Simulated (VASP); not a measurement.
# Na2Y2MgCdAg2S4 (an interface model) in VASP: single point with BLYP

Aim: the single point of Na2Y2MgCdAg2S4 (an interface model) with BLYP.

Everything below comes from runs of VASP 6.6.1. Logs are shortened: lines on timing, memory, paths and dates and some standing lists are left out, and cuts for length are marked.

## 1. Starting point

The cell holds a interface, 12 atoms: a = 4.314 Å, b = 4.328 Å, c = 16.040 Å, α = 90.55°, β = 91.16°, γ = 118.98°.

The cell was built by a generator and needn't be a form met in nature.

## 2. Single point, BLYP

Contents of INCAR:

```
SYSTEM = Na2Y2MgCdAg2S4
  PREC = Accurate
  ENCUT = 520
  EDIFF = 1E-7
  ISMEAR = 1
  SIGMA = 0.0179
  LREAL = .False.
  LASPH = .True.
  NELM = 100
  ALGO = Fast
  ISIF = 2
  LWAVE = .False.
  LCHARG = .False.
  GGA = B5
  ALDAX = 1.0
  AGGAX = 1.0
  AGGAC = 1.0
  ALDAC = 0.0
  NBANDS = 60
```

Contents of KPOINTS:

```
Automatic mesh
0
Gamma
  5 5 2
  0.5 0 0.5
```

Contents of POSCAR:

```
Na2Y2MgCdAg2S4
1.0
   -4.3138240000      0.0340630000      0.0433950000
    2.1274120000      3.7691380000      0.0204860000
    0.1621040000     -0.1819560000    -16.0384460000
Ag Cd Mg Y Na S
2 1 1 2 2 4
Direct
    0.8049870000      0.2086870000      0.9705010000
    0.4983830000      0.6111530000      0.8406680000
    0.8510520000      0.3158840000      0.7493230000
    0.1815970000      0.9580530000      0.9049780000
    0.1834040000      0.8719110000      0.5964810000
    0.8465850000      0.1951770000      0.2649930000
    0.5493760000      0.5837560000      0.4227670000
    0.2981860000      0.9049110000      0.0929060000
    0.8055260000      0.1798900000      0.5009940000
    0.5922500000      0.6668560000      0.1697260000
    0.6201280000      0.6490920000      0.6647160000
    0.1568860000      0.9087240000      0.3251180000
```

Potentials or basis: VASP PAW PBE potentials, release 64 (Ag, Cd, Mg, Y_sv, Na_pv, S).

Started as:

```bash
$ cat potpaw_PBE.64/Ag/POTCAR potpaw_PBE.64/Cd/POTCAR potpaw_PBE.64/Mg/POTCAR potpaw_PBE.64/Y_sv/POTCAR potpaw_PBE.64/Na_pv/POTCAR potpaw_PBE.64/S/POTCAR > POTCAR
$ mpirun -np 1 vasp_std > vasp.out
```

OUTCAR:

```text
SYSTEM = Na2Y2MgCdAg2S4
   PREC = Accurate
   ENCUT = 520
   EDIFF = 1E-7
   ISMEAR = 1
   LREAL = .False.
   LASPH = .True.
   NELM = 100
   ISIF = 2
   GGA = B5

 ion  position               nearest neighbor table
   1  0.805  0.209  0.971-   4 2.56   4 2.58   8 2.79   2 3.04   4 3.05   2 3.36   2 3.40   3 3.58

   2  0.498  0.611  0.841-   4 2.68   4 2.70   4 2.75   3 2.81   3 2.83  11 2.87   1 3.04   3 3.07
                             1 3.36   1 3.40
   3  0.851  0.316  0.749-  11 2.51   2 2.81   2 2.83  11 2.87   2 3.07  11 3.24   5 3.28   4 3.45
                             5 3.50   4 3.57   1 3.58   4 3.61   5 3.81
   4  0.182  0.958  0.905-   1 2.56   1 2.58   2 2.68   2 2.70   2 2.75   1 3.05   8 3.08   3 3.45
                             3 3.57   3 3.61
   5  0.183  0.872  0.596-  11 2.43  11 2.72   9 2.84   9 2.97   9 3.01  11 3.13   3 3.28   3 3.50
                             3 3.81
   6  0.847  0.195  0.265-  12 2.42  10 2.49  12 2.81  12 2.85  10 3.14  10 3.28   8 3.40   7 3.47

   7  0.549  0.584  0.423-   9 2.56   9 2.78   6 3.47
   8  0.298  0.905  0.093-  10 2.33   1 2.79   4 3.08   6 3.40
   9  0.806  0.180  0.501-   7 2.56   7 2.78   5 2.84   5 2.97   5 3.01
  10  0.592  0.667  0.170-   8 2.33   6 2.49   6 3.14   6 3.28
  11  0.620  0.649  0.665-   5 2.43   3 2.51   5 2.72   3 2.87   2 2.87   5 3.13   3 3.24
  12  0.157  0.909  0.325-   6 2.42   6 2.81   6 2.85

  LATTYP: Found a triclinic cell.
 ALAT       =     4.3141767369
 B/A-ratio  =     1.0032341066
 C/A-ratio  =     4.0635755680
 COS(alpha) =     0.0004325951
 COS(beta)  =     0.3540148164
 COS(gamma) =     0.4845678775

  Lattice vectors:

 A1 = (   4.3138240000,  -0.0340630000,  -0.0433950000)
 A2 = (   2.1274120000,   3.7691380000,   0.0204860000)
 A3 = (   6.3381320000,  -3.6553080000,  15.9311700000)

Analysis of symmetry for initial positions (statically):
=====================================================================
 Subroutine PRICEL returns:
 Original cell was already a primitive cell.

 Routine SETGRP: Setting up the symmetry group for a
 triclinic supercell.

 Subroutine GETGRP returns: Found  1 space group operations
 (whereof  1 operations were pure point group operations)
 out of a pool of  2 trial point group operations.

The static configuration has the point symmetry C_1 .

Analysis of symmetry for dynamics (positions and initial velocities):
=====================================================================
 Subroutine PRICEL returns:
 Original cell was already a primitive cell.

 Routine SETGRP: Setting up the symmetry group for a
 triclinic supercell.
[... 139 lines left out ...]
   ISMEAR =     1;   SIGMA  =   0.02  broadening in eV -4-tet -1-fermi 0-gaus
   EFERMI_NEDOS =   21; number of points for ismear=-14 and -15
   IALGO  =     68    algorithm
   IMIX   =      4    mixing-type and parameters
     AMIX     =   0.40;   BMIX     =  1.00
     AMIX_MAG =   1.60;   BMIX_MAG =  1.00
  volume/ion in A,a.u.               =      21.82       147.27
  Fermi-wavevector in a.u.,A,eV,Ry     =   1.171652  2.214101 18.677650  1.372769
  Thomas-Fermi vector in A             =   2.308093
   LORBIT       =      0    0 simple, 1 ext, 2 COOP (PROOUT), +10 PAW based schemes
   GGA     = B5    functional components
   LHFCALC =     F    Hartree Fock is set to
   AEXX    =    0.0000 exact exchange contribution
   IVDW    =     0    specifies the selected vdW correction
   LEPSILON=     F    determine dielectric tensor
   LRPA    =     F    only Hartree local field effects (RPA)
 non-spin polarized calculation
 RMM-DIIS sequential band-by-band and
 Methfessel and Paxton  Order N= 1 SIGMA  =   0.02
  energy-cutoff  :      520.00
  volume of cell :      261.88
 maximum number of plane-waves:      7094
   NGX = 17   NGY = 17   NGZ = 59

 number of electron      95.9999998 magnetization

 Free energy of the ion-electron system (eV)
  ---------------------------------------------------
  ext. energy  EPLUGINS =         0.00000000
  ---------------------------------------------------
  free energy    TOTEN  =       -42.75663448 eV

  energy without entropy =      -42.75623337  energy(sigma->0) =      -42.75650077

 E-fermi :   4.9563     XC(G=0):  -9.0793

 val. band max:        4.9533612010   @ k =   0.5000   0.2000   0.2500
 cond. band min:       4.9610499016   @ k =   0.3000  -0.2000   0.2500
 fundamental gap:      0.0076887006
 Fermi energy:         4.9563290920

 k-point     1 :       0.1000   -0.0000    0.2500
  band No.  band energies     occupation
      1     -38.9379      2.00000
      2     -38.4804      2.00000
      3     -19.8819      2.00000
      4     -19.8314      2.00000
      5     -19.8189      2.00000
      6     -19.4254      2.00000
[... 1501 lines left out ...]
     59       8.0647      0.00000
     60       8.3098      0.00000

 [... further k-points ...]

------------------------ aborting loop because EDIFF is reached ----------------------------------------

  FORCE on cell =-STRESS in cart. coord.  units (eV):
  Direction    XX          YY          ZZ          XY          YZ          ZX
  --------------------------------------------------------------------------------------
  -------------------------------------------------------------------------------------
  Total       15.5762212      6.5480417     20.4965193      2.7683815      0.6528585      2.0199471
  in kB       95.2956209     40.0610451    125.3980994     16.9370112      3.9942009     12.3580750
  external PRESSURE =      86.9182551 kB  Pullay stress =       0.0000000 kB

 VOLUME and BASIS-vectors are now :
 -----------------------------------------------------------------------------
  energy-cutoff  :      520.00
  volume of cell :      261.88
      direct lattice vectors                 reciprocal lattice vectors
    -4.313824000  0.034063000  0.043395000    -0.230822319  0.130303599 -0.003811263
     2.127412000  3.769138000  0.020486000     0.002055998  0.264168363 -0.002976207
     0.162104000 -0.181956000-16.038446000    -0.000621907  0.000689984 -0.062364294

 POSITION                                       TOTAL-FORCE (eV/Angst)
 -----------------------------------------------------------------------------------
     -2.87129      0.63740    -15.52612        -0.317414      0.801517      0.066460
     -0.71349      2.16753    -13.44886         0.190561      0.095937     -0.599056
     -2.87780      1.08326    -11.97457        -0.694981     -0.758455     -1.748819
      1.40150      3.45255    -14.48693         0.231363     -0.516462      0.360747
      1.16043      3.18407     -9.54081        -1.393099      0.910962      1.981309
     -3.19384      0.71627     -4.20934         1.562853      2.039506      0.754963
     -1.05949      2.14205     -6.74473         0.218432     -0.605911      0.058364
      0.65386      3.40399     -1.45859         1.759784      0.490140      0.668495
     -3.01098      0.61431     -7.99652        -0.497654      1.144981     -0.616886
     -1.10867      2.50276     -2.68278        -1.028976     -2.287235     -0.029213
     -1.18648      2.34669    -10.62080         2.207142     -0.848484      0.502403
      1.30915      3.37129     -5.18896        -2.238010     -0.466496     -1.398766
 -----------------------------------------------------------------------------------
    total drift:                                0.000813      0.001042     -0.000302

  FREE ENERGIE OF THE ION-ELECTRON SYSTEM (eV)
  ---------------------------------------------------
  free  energy   TOTEN  =       -42.7566344766 eV

  energy  without entropy=      -42.7562333664  energy(sigma->0) =      -42.75650077
```

It took 38 min on 1 thread of AMD EPYC 7R43 (Zen 3), shared host; peak memory 0.63 GiB.

Results:

| Item | Value |
| --- | --- |
| Free energy | -42.7566 eV |
| Pressure | 8.7 GPa |
| Largest force | 2.680 eV/Å |
| Band gap on the k mesh | none (metal or under the smearing width) |

Forces in eV/Å, atoms in the order of the input:
```
Ag  -0.317  0.802  0.066
Ag   0.191  0.096 -0.599
Cd  -0.695 -0.758 -1.749
Mg   0.231 -0.516  0.361
Y   -1.393  0.911  1.981
Y    1.563  2.040  0.755
Na   0.218 -0.606  0.058
Na   1.760  0.490  0.668
S   -0.498  1.145 -0.617
S   -1.029 -2.287 -0.029
S    2.207 -0.848  0.502
S   -2.238 -0.466 -1.399
```

Stress tensor (GPa, compression positive):
```
 9.53  1.69  1.24
 1.69  4.01  0.40
 1.24  0.40 12.54
```

Caveat: the PAW data sets were made with another functional, which shifts forces and pressure a little.
